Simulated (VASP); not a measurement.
Method: PBEsol GGA, VASP's PBE PAW potentials (set 64) (plane waves; VASP).

Gaps are without spin-orbit coupling.

The volume per atom is 24.71 Å³/atom, the band gap (over mesh and band path) comes out as 0.11 eV and the smallest direct gap (over mesh and band path) is 1.00 eV. The Hill bulk modulus comes out as 25.7 GPa and the Hill shear modulus comes out as 19.8 GPa.

**Question.** Which relaxed crystal gives these values?
A. ZnCdSeS, P3m1 (156)
B. KF, Fm-3m (225)
C. Zn3CdSe4, Amm2 (38)
D. ZrSe2, P-3m1 (164)

**Answer.** D, ZrSe2, P-3m1 (164)
